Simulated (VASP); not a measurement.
Input:

```xyz
5
Lattice="4.3082 0.0000 0.0000 -2.1541 3.7310 0.0000 0.0000 0.0000 7.0417" Properties=species:S:1:pos:R:3 pbc="T T T"
Ca     0.0000     0.0000     0.0000
Cd     0.0000     2.4874     4.4956
Cd     2.1541     1.2437     2.5461
P      2.1541     1.2437     5.3653
P      0.0000     2.4874     1.6764
```

Calculation: PBE GGA, VASP's PBE PAW potentials (set 64) (plane waves; VASP). Numerical set-up: 400 eV cut-off, Gaussian smearing of 0.050 eV, potentials Ca_sv Cd P.

Give the energies of bands 17 to 25 at the high-symmetry points, in eV from the valence-band maximum.

```json
[
 {"band": "17", "Γ": "-4.86", "M": "-4.91", "K": "-4.33", "A": "-3.77", "L": "-4.85", "H": "-4.62"},
 {"band": "18", "Γ": "-1.20", "M": "-3.96", "K": "-4.33", "A": "-1.87", "L": "-4.67", "H": "-4.62"},
 {"band": "19", "Γ": "-1.20", "M": "-2.87", "K": "-3.77", "A": "-0.84", "L": "-2.21", "H": "-3.31"},
 {"band": "20", "Γ": "-0.11", "M": "-2.09", "K": "-2.25", "A": "-0.84", "L": "-2.16", "H": "-2.61"},
 {"band": "21", "Γ": "0.00", "M": "-1.99", "K": "-2.25", "A": "-0.54", "L": "-1.15", "H": "-1.46"},
 {"band": "22", "Γ": "0.00", "M": "-1.27", "K": "-1.90", "A": "-0.54", "L": "-0.96", "H": "-1.46"},
 {"band": "23", "Γ": "0.84", "M": "1.26", "K": "2.63", "A": "1.10", "L": "1.57", "H": "2.19"},
 {"band": "24", "Γ": "1.13", "M": "2.54", "K": "2.86", "A": "1.88", "L": "1.98", "H": "2.19"},
 {"band": "25", "Γ": "2.58", "M": "2.88", "K": "2.86", "A": "2.82", "L": "2.08", "H": "3.59"}
]
```

The gap is direct, 0.84 eV, from the valence maximum at Γ to the conduction minimum at Γ.

The structure comes from a computed database's CaCd2P2 entry (P-3m1); how it stands against other phases isn't given here. It was relaxed first.
